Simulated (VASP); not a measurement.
Output of a VASP run:

**OSZICAR**
```
       N       E                     dE             d eps       ncg     rms          rms(c)
DAV:   1     0.364278765333E+02    0.36428E+02   -0.78388E+03  6360   0.102E+03
DAV:   2    -0.723107927321E+01   -0.43659E+02   -0.42606E+02  6919   0.226E+02
DAV:   3    -0.903882678117E+01   -0.18077E+01   -0.16652E+01  8585   0.281E+01
DAV:   4    -0.907793458667E+01   -0.39108E-01   -0.38308E-01  7210   0.417E+00
DAV:   5    -0.907896049980E+01   -0.10259E-02   -0.10251E-02  8925   0.536E-01    0.240E+01
DAV:   6    -0.908254263743E+01   -0.35821E-02   -0.20615E-02  7438   0.122E+00    0.144E+01
DAV:   7    -0.909221219049E+01   -0.96696E-02   -0.37775E-02  7339   0.166E+00    0.220E-01
DAV:   8    -0.909189920641E+01    0.31298E-03   -0.21017E-03  7224   0.374E-01    0.617E-02
DAV:   9    -0.909190346097E+01   -0.42546E-05   -0.21200E-04  7804   0.115E-01    0.307E-02
DAV:  10    -0.909189714821E+01    0.63128E-05   -0.29185E-05  7129   0.405E-02    0.348E-02
DAV:  11    -0.909189813079E+01   -0.98258E-06   -0.34825E-06  7004   0.143E-02
   1 F= -.90918981E+01 E0= -.90920759E+01  d E =0.533378E-03
```

OUTCAR:
```
------------------------ aborting loop because EDIFF is reached ----------------------------------------
  FORCE on cell =-STRESS in cart. coord.  units (eV):
  Direction    XX          YY          ZZ          XY          YZ          ZX
  --------------------------------------------------------------------------------------
  Total        1.1453626      0.6794123      0.4684659     -0.0782708      0.0000000      0.0000000
  in kB       29.7098811     17.6234669     12.1516686     -2.0302884      0.0000000      0.0000000
  external PRESSURE =      19.8283388 kB  Pullay stress =       0.0000000 kB
  volume of cell :       61.77
      direct lattice vectors                 reciprocal lattice vectors
     1.755294000 -3.098937000  0.000000000     0.284852566 -0.161345649  0.000000000
     1.755294000  3.098937000  0.000000000     0.284852566  0.161345649  0.000000000
     0.000000000  0.000000000  5.677538000     0.000000000  0.000000000  0.176132683
 POSITION                                       TOTAL-FORCE (eV/Angst)
 -----------------------------------------------------------------------------------
      1.75529      1.03298      1.41938         0.050832     -0.022120      0.000000
      1.81732     -1.03298      4.25815        -0.050832      0.022120     -0.000000
 -----------------------------------------------------------------------------------
    total drift:                                0.000003      0.000000      0.000000
  FREE ENERGIE OF THE ION-ELECTRON SYSTEM (eV)
  ---------------------------------------------------
  free  energy   TOTEN  =        -9.0918981308 eV

  energy  without entropy=       -9.0924315087  energy(sigma->0) =       -9.09207592
```
(Selected blocks of OUTCAR.)

### POSCAR
```
Tb
1
    1.7552940000    -3.0989370000     0.0000000000
    1.7552940000     3.0989370000     0.0000000000
    0.0000000000     0.0000000000     5.6775380000
Tb
2
Direct
  0.3333330000   0.6666670000   0.2500000000
  0.6843350000   0.3510010000   0.7500000000
```

Problem. Reconstruct the remaining input files.

Solution. This is not unique; one that fits is the input of the run itself, PBE GGA, plane waves, VASP's PBE PAW potentials (set 64).

**KPOINTS**
```
Regular mesh
0
gamma
 11 11 6
```

**INCAR**
```
SYSTEM = Tb
PREC = Accurate
ENCUT = 400
EDIFF = 1E-6
NELM = 100
ALGO = Normal
LREAL = .FALSE.
LASPH = .TRUE.
ISMEAR = 1
SIGMA = 0.1
GGA = PE
LMAXMIX = 6
LWAVE = .FALSE.
LCHARG = .FALSE.
ISIF = 2
```

POTCAR, in this order: Tb_3 (PBE.64 set). Program: vasp_std.

The 4f electrons are frozen in the core of the lanthanide potential, so 4f levels, which can set the real gap, and their magnetism are missing.

The compound is Tb in the hcp structure. The cell was not relaxed at this level, atoms are displaced from their ideal sites.
